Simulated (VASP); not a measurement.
# MgS in VASP: how settings move the r2SCAN single point

The r2SCAN single point of zincblende MgS is repeated with altered inputs. Which of them can be trusted? This is a trial cell built on a prototype, not taken from a measured structure, and it needn't be the compound's ground state.

Code: VASP 6.6.1. PAW datasets, plane waves. All values are calculated for a non-magnetic (in the reference) cell, which may be hypothetical.

## Step 1: The cell

The cell comes from an earlier relaxation with r2SCAN in another program. Some of the altered inputs switch spin polarisation on.

The symmetry is F-43m (No. 216, cubic); a = 5.662 Å in the conventional setting, 22.69 Å³ an atom. Mg has 4 S at 2.45 Å; S has 4 Mg at 2.45 Å.

Structure file:

```xyz
2
Lattice="0.0000 2.8309 2.8309 2.8309 0.0000 2.8309 2.8309 2.8309 0.0000" Properties=species:S:1:pos:R:3 pbc="T T T"
Mg    0.0000    0.0000    0.0000
S     1.4154    1.4154    1.4154
```

## Step 2: Baseline

Contents of INCAR:

```
ENCUT = 520.000000
SIGMA = 0.010000
EDIFF = 1.00e-07
ALGO = Normal
METAGGA = R2SCAN
PREC = Accurate
IBRION = -1
ISIF = 2
ISMEAR = 0
NBANDS = 11
NELM = 120
NSW = 0
LASPH = .TRUE.
LCHARG = .FALSE.
LWAVE = .FALSE.
LREAL = .FALSE.
```

Contents of KPOINTS:

```
KPOINTS created by Atomic Simulation Environment
0
Gamma
8 8 8
0 0 0
```

Contents of POSCAR:

```
Mg S
 1.0000000000000000
     0.0000000000000000    2.8308768412283047    2.8308768412283047
     2.8308768412283047    0.0000000000000000    2.8308768412283047
     2.8308768412283047    2.8308768412283047    0.0000000000000000
 Mg  S
   1   1
Cartesian
  0.0000000000000000  0.0000000000000000  0.0000000000000000
  1.4154384206141524  1.4154384206141524  1.4154384206141524
```

A file KPOINTS_OPT adds named points for the levels; it doesn't enter the self-consistent loop.

Potentials: the recommended PBE PAW datasets, 8 valence electrons.

Command:

```
$ mpirun -np 1 vasp_std
```

The closing lines of the self-consistent loop in OSZICAR:

```text
DAV:  12    -0.154506757335E+02    0.50706E-06   -0.81760E-08   741   0.234E-03    0.887E-04
DAV:  13    -0.154506756248E+02    0.10870E-06   -0.15250E-08   542   0.820E-04    0.633E-04
DAV:  14    -0.154506756173E+02    0.75663E-08   -0.15200E-09   385   0.307E-04
   1 F= -.15450676E+02 E0= -.15450676E+02  d E =-.438841E-43
```

Wall time 48 s (1 MPI rank of Intel Xeon Platinum 8488C, shared host); peak memory 0.17 GiB.

It gives: energy (σ→0) -15.4507 eV, pressure -0.28 GPa, gap on the mesh 4.13 eV.

## Step 3: Variant 1

Changes to INCAR since step 2:

```diff
@@ -5,3 +5,2 @@
 METAGGA = R2SCAN
-PREC = Accurate
 IBRION = -1
@@ -10,3 +9,2 @@
 NBANDS = 11
-NELM = 120
 NSW = 0
@@ -16 +14,4 @@
 LREAL = .FALSE.
+AMIX = 0.1
+PREC = Normal
+NELM = 94
```

Contents of KPOINTS:

```
KPOINTS created by Atomic Simulation Environment
0
Gamma
6 6 6
0 0 0
```

POSCAR is that of step 2.

Command:

```
$ mpirun -np 1 vasp_std
```

Standard output, without the iteration lines:

```text
POSCAR found type information on POSCAR MgS
 POSCAR found :  2 types and       2 ions
 -----------------------------------------------------------------------------
|                                                                             |
|                                                                             |
|     You enforced a specific xc type in the INCAR file but a different       |
|     I HOPE YOU KNOW WHAT YOU ARE DOING!                                     |
|                                                                             |
 -----------------------------------------------------------------------------

 LDA part: xc-table for (None), standard interpolation
 POSCAR, INCAR and KPOINTS ok, starting setup
 FFT: planning ... GRIDC
 FFT: planning ... GRID_SOFT
 FFT: planning ... GRID
 WAVECAR not read
 entering main loop
```

OSZICAR:

```text
N       E                     dE             d eps       ncg     rms          rms(c)
DAV:   1     0.180374139169E+02    0.18037E+02   -0.35532E+03   368   0.598E+02
DAV:   2    -0.149978791340E+02   -0.33035E+02   -0.31882E+02   430   0.104E+02
DAV:   3    -0.172172509932E+02   -0.22194E+01   -0.22152E+01   446   0.288E+01
DAV:   4    -0.172333875965E+02   -0.16137E-01   -0.16133E-01   442   0.286E+00
DAV:   5    -0.172335952679E+02   -0.20767E-03   -0.20767E-03   432   0.324E-01    0.422E+00
DAV:   6    -0.156267757524E+02    0.16068E+01   -0.27997E-01   382   0.359E+00    0.461E+00
DAV:   7    -0.154257144355E+02    0.20106E+00   -0.79213E-01   382   0.362E+00    0.392E+00
DAV:   8    -0.154406485753E+02   -0.14934E-01   -0.20409E-01   406   0.195E+00    0.353E+00
DAV:   9    -0.154477858445E+02   -0.71373E-02   -0.65220E-03   391   0.497E-01    0.145E+00
DAV:  10    -0.154499713762E+02   -0.21855E-02   -0.55648E-03   399   0.482E-01    0.294E-01
DAV:  11    -0.154499910379E+02   -0.19662E-04   -0.73973E-05   426   0.624E-02    0.281E-01
DAV:  12    -0.154500268429E+02   -0.35805E-04   -0.33603E-05   397   0.410E-02    0.463E-02
DAV:  13    -0.154500327721E+02   -0.59292E-05   -0.60615E-06   445   0.156E-02    0.319E-03
DAV:  14    -0.154500326773E+02    0.94778E-07   -0.19832E-07   425   0.308E-03
   1 F= -.15450033E+02 E0= -.15450033E+02  d E =-.281997E-43
```

From OUTCAR:

```text
k-points           NKPTS =     16   k-points in BZ     NKDIM =     16   number of bands    NBANDS=     11

   NELECT =       8.0000    total number of electrons

   dimension x,y,z NGX =    24 NGY =   24 NGZ =   24
   dimension x,y,z NGXF=    48 NGYF=   48 NGZF=   48

  energy-cutoff  :      520.00
  volume of cell :       45.37
      direct lattice vectors                 reciprocal lattice vectors
     0.000000000  2.830876841  2.830876841    -0.176623721  0.176623721  0.176623721
     2.830876841  0.000000000  2.830876841     0.176623721 -0.176623721  0.176623721
     2.830876841  2.830876841  0.000000000     0.176623721  0.176623721 -0.176623721

 k-points in reciprocal lattice and weights: KPOINTS created by Atomic Simulation Env
   0.00000000  0.00000000  0.00000000       0.005
   0.16666667  0.00000000  0.00000000       0.037
   0.33333333  0.00000000  0.00000000       0.037
   0.50000000  0.00000000  0.00000000       0.019
   0.16666667  0.16666667  0.00000000       0.028
   0.33333333  0.16666667  0.00000000       0.111
   0.50000000  0.16666667  0.00000000       0.111
  -0.33333333  0.16666667  0.00000000       0.111
[... 8 more k-points ...]

 E-fermi :   0.8654

 k-point     1 :       0.0000    0.0000    0.0000
  band No.  band energies     occupation
      1     -10.9689      2.00000
      2       0.7701      2.00000
      3       0.7701      2.00000
      4       0.7701      2.00000
      5       4.8983      0.00000
      6       9.3637      0.00000
      7       9.3637      0.00000
      8       9.3637      0.00000
      9      12.2249      0.00000
     10      12.2249      0.00000
     11      15.4729      0.00000

 k-point     2 :       0.1667    0.0000    0.0000
  band No.  band energies     occupation
      1     -10.8138      2.00000
      2      -0.2739      2.00000
      3       0.6798      2.00000
      4       0.6798      2.00000
      5       5.8828      0.00000
      6       9.1276      0.00000
      7       9.6215      0.00000
      8       9.6215      0.00000
      9      11.6335      0.00000
     10      11.6335      0.00000
     11      14.3353      0.00000

 k-point     3 :       0.3333    0.0000    0.0000
  band No.  band energies     occupation
      1     -10.4683      2.00000
      2      -1.7527      2.00000
      3       0.5149      2.00000
      4       0.5149      2.00000
      5       6.5841      0.00000
      6       9.2913      0.00000
      7       9.2913      0.00000
      8       9.6171      0.00000
      9      12.6700      0.00000
     10      12.6700      0.00000
     11      13.7007      0.00000

 k-point     4 :       0.5000    0.0000    0.0000
  band No.  band energies     occupation
      1     -10.2726      2.00000
      2      -2.3786      2.00000
      3       0.4391      2.00000
      4       0.4391      2.00000
      5       6.5602      0.00000
      6       8.9813      0.00000
      7       8.9813      0.00000
      8      10.0363      0.00000
      9      14.5985      0.00000
     10      14.6429      0.00000
     11      14.6429      0.00000

[... the tables of k-points 5 to 16 left out ...]

  Total       -0.0802982     -0.0802982     -0.0802982      0.0000000      0.0000000      0.0000000
  in kB       -2.8354579     -2.8354579     -2.8354579      0.0000000      0.0000000      0.0000000
  external PRESSURE =      -2.8354579 kB  Pullay stress =       0.0000000 kB

 POSITION                                       TOTAL-FORCE (eV/Angst)
 -----------------------------------------------------------------------------------
      0.00000      0.00000      0.00000         0.000000      0.000000      0.000000
      1.41544      1.41544      1.41544        -0.000000     -0.000000     -0.000000
 -----------------------------------------------------------------------------------
    total drift:                                0.000005      0.000005      0.000005

  FREE ENERGIE OF THE ION-ELECTRON SYSTEM (eV)
  ---------------------------------------------------
  free  energy   TOTEN  =       -15.4500326773 eV

  energy  without entropy=      -15.4500326773  energy(sigma->0) =      -15.45003268
```

Wall time 14 s (1 MPI rank of Intel Xeon Platinum 8488C, shared host); peak memory 0.14 GiB.

Changed: AMIX = 0.1, PREC = Normal, NELM = 94, mesh 6×6×6. The run ends normally. Against the reference the energy moves by +0.3 meV/atom.

## Step 4: Variant 2

Changes to INCAR since step 2:

```diff
@@ -16 +16,4 @@
 LREAL = .FALSE.
+ISYM = 1
+ISPIN = 2
+MAGMOM = 0.5 0.5
```

KPOINTS is that of step 2.

POSCAR is that of step 2.

Command:

```
$ mpirun -np 1 vasp_std
```

Printed to the terminal (iteration lines stand in OSZICAR):

```text
POSCAR found type information on POSCAR MgS
 POSCAR found :  2 types and       2 ions
 -----------------------------------------------------------------------------
|                                                                             |
|                                                                             |
|     You enforced a specific xc type in the INCAR file but a different       |
|     I HOPE YOU KNOW WHAT YOU ARE DOING!                                     |
|                                                                             |
 -----------------------------------------------------------------------------

 LDA part: xc-table for (None), standard interpolation
 POSCAR, INCAR and KPOINTS ok, starting setup
 FFT: planning ... GRIDC
 FFT: planning ... GRID_SOFT
 FFT: planning ... GRID
 WAVECAR not read
 entering main loop
```

OSZICAR:

```text
N       E                     dE             d eps       ncg     rms          rms(c)
DAV:   1     0.163953288083E+02    0.16395E+02   -0.31483E+03  1308   0.543E+02
DAV:   2    -0.151198267023E+02   -0.31515E+02   -0.29281E+02  1609   0.102E+02
DAV:   3    -0.170527045337E+02   -0.19329E+01   -0.19295E+01  1550   0.269E+01
DAV:   4    -0.170689958781E+02   -0.16291E-01   -0.16289E-01  1527   0.298E+00
DAV:   5    -0.170691944205E+02   -0.19854E-03   -0.19854E-03  1587   0.326E-01    0.465E+00
DAV:   6    -0.154101274299E+02    0.16591E+01   -0.12957E+00  1360   0.565E+00    0.426E+00
DAV:   7    -0.154272628628E+02   -0.17135E-01   -0.25665E-01  1444   0.239E+00    0.284E+00
DAV:   8    -0.154401427458E+02   -0.12880E-01   -0.28744E-02  1351   0.113E+00    0.115E+00
DAV:   9    -0.154499245593E+02   -0.97818E-02   -0.67199E-03  1345   0.599E-01    0.302E-01
DAV:  10    -0.154504910512E+02   -0.56649E-03   -0.28232E-04  1580   0.133E-01    0.156E-01
DAV:  11    -0.154505736747E+02   -0.82624E-04   -0.24372E-05  1494   0.379E-02    0.992E-02
DAV:  12    -0.154506742604E+02   -0.10059E-03   -0.98558E-05  1315   0.835E-02    0.394E-02
DAV:  13    -0.154506755448E+02   -0.12844E-05   -0.85674E-06  1482   0.239E-02    0.391E-03
DAV:  14    -0.154506757409E+02   -0.19605E-06   -0.55361E-07  1478   0.646E-03    0.167E-03
DAV:  15    -0.154506756557E+02    0.85137E-07   -0.12816E-07  1447   0.276E-03
   1 F= -.15450676E+02 E0= -.15450676E+02  d E =-.461391E-43  mag=     0.0000
```

OUTCAR, selected sections:

```text
k-points           NKPTS =     29   k-points in BZ     NKDIM =     29   number of bands    NBANDS=     11

   NELECT =       8.0000    total number of electrons

   dimension x,y,z NGX =    30 NGY =   30 NGZ =   30
   dimension x,y,z NGXF=    60 NGYF=   60 NGZF=   60

  energy-cutoff  :      520.00
  volume of cell :       45.37
      direct lattice vectors                 reciprocal lattice vectors
     0.000000000  2.830876841  2.830876841    -0.176623721  0.176623721  0.176623721
     2.830876841  0.000000000  2.830876841     0.176623721 -0.176623721  0.176623721
     2.830876841  2.830876841  0.000000000     0.176623721  0.176623721 -0.176623721

 k-points in reciprocal lattice and weights: KPOINTS created by Atomic Simulation Env
   0.00000000  0.00000000  0.00000000       0.002
   0.12500000  0.00000000  0.00000000       0.016
   0.25000000  0.00000000  0.00000000       0.016
   0.37500000  0.00000000  0.00000000       0.016
   0.50000000  0.00000000  0.00000000       0.008
   0.12500000  0.12500000  0.00000000       0.012
   0.25000000  0.12500000  0.00000000       0.047
   0.37500000  0.12500000  0.00000000       0.047
[... 21 more k-points ...]

 E-fermi :   0.8636

 k-point     1 :       0.0000    0.0000    0.0000
  band No.  band energies     occupation
      1     -10.9698      1.00000
      2       0.7690      1.00000
      3       0.7690      1.00000
      4       0.7690      1.00000
      5       4.8984      0.00000
      6       9.3631      0.00000
      7       9.3631      0.00000
      8       9.3631      0.00000
      9      12.2243      0.00000
     10      12.2243      0.00000
     11      15.4731      0.00000

 k-point     2 :       0.1250    0.0000    0.0000
  band No.  band energies     occupation
      1     -10.8803      1.00000
      2       0.1115      1.00000
      3       0.7155      1.00000
      4       0.7155      1.00000
      5       5.5408      0.00000
      6       9.1838      0.00000
      7       9.5472      0.00000
      8       9.5472      0.00000
      9      11.7619      0.00000
     10      11.7619      0.00000
     11      14.6905      0.00000

 k-point     3 :       0.2500    0.0000    0.0000
  band No.  band energies     occupation
      1     -10.6487      1.00000
      2      -1.0689      1.00000
      3       0.5939      1.00000
      4       0.5939      1.00000
      5       6.4071      0.00000
      6       9.2335      0.00000
      7       9.5578      0.00000
      8       9.5578      0.00000
      9      11.8503      0.00000
     10      11.8503      0.00000
     11      13.8017      0.00000

 k-point     4 :       0.3750    0.0000    0.0000
  band No.  band energies     occupation
      1     -10.3904      1.00000
      2      -2.0180      1.00000
      3       0.4820      1.00000
      4       0.4820      1.00000
      5       6.5901      0.00000
      6       9.1633      0.00000
      7       9.1633      0.00000
      8       9.8039      0.00000
      9      13.2156      0.00000
     10      13.2156      0.00000
     11      13.8617      0.00000

[... the tables of k-points 5 to 29 left out ...]

  Total       -0.0785495     -0.0785495     -0.0785495     -0.0000000     -0.0000000      0.0000000
  in kB       -2.7737105     -2.7737105     -2.7737105     -0.0000000     -0.0000000      0.0000000
  external PRESSURE =      -2.7737105 kB  Pullay stress =       0.0000000 kB

 POSITION                                       TOTAL-FORCE (eV/Angst)
 -----------------------------------------------------------------------------------
      0.00000      0.00000      0.00000         0.000000      0.000000      0.000000
      1.41544      1.41544      1.41544        -0.000000     -0.000000     -0.000000
 -----------------------------------------------------------------------------------
    total drift:                               -0.000003     -0.000003     -0.000003

  FREE ENERGIE OF THE ION-ELECTRON SYSTEM (eV)
  ---------------------------------------------------
  free  energy   TOTEN  =       -15.4506756557 eV

  energy  without entropy=      -15.4506756557  energy(sigma->0) =      -15.45067566
```

Run time: 95 s. Hardware: 1 MPI rank of Intel Xeon Platinum 8488C, shared host; peak memory 0.2 GiB.

Changed: ISYM = 1, ISPIN = 2, MAGMOM = 0.5 0.5. The run ends normally. Against the reference the energy moves by less than 0.1 meV/atom. The run starts with moments and ends with 0.00 μB a cell: no net moment is left.

[end of part 1 of 2]
